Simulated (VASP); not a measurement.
```
AlSb
1.0
    0.00000     3.07000     3.07000
    3.07000     0.00000     3.07000
    3.07000     3.07000     0.00000
Al Sb
1 1
Direct
  0.00000   0.00000   0.00000
  0.25000   0.25000   0.25000
```

The base run (VASP): PBE GGA, plane waves, VASP's PBE PAW potentials (set 64). Settings: 400 eV cut-off, 7×7×7 Γ-centred mesh, Gaussian smearing of 0.050 eV, potentials Al Sb.

One setting is varied; ΔE counts from the most expensive setting. The base run took about 4 core-seconds. The timings are rough (shared machines, no repeats); factors under 2 mean little.

The pressure holds a Pulay error that falls with the cut-off, as the column shows.

| setting | cost over the base run | electronic steps | ΔE (meV/atom) | pressure (GPa) |
|---|---|---|---|---|
| ENCUT = 150 | within a factor of 2 | 12 | 17.7 | 2.38 |
| ENCUT = 275 | within a factor of 2 | 12 | 2.5 | 2.44 |
| ENCUT = 325 | within a factor of 2 | 12 | 1.3 | 2.44 |
| base run | reference | 12 | 0.4 | 2.44 |
| ENCUT = 600 | within a factor of 2 | 12 | 0.1 | 2.45 |
| ENCUT = 675 | about 2 times | 12 | 0.0 | 2.45 |

Left out are runs that failed, have no time on record or changed the cell.

The compound is AlSb in the zinc blende structure. The cell was not relaxed at this level.
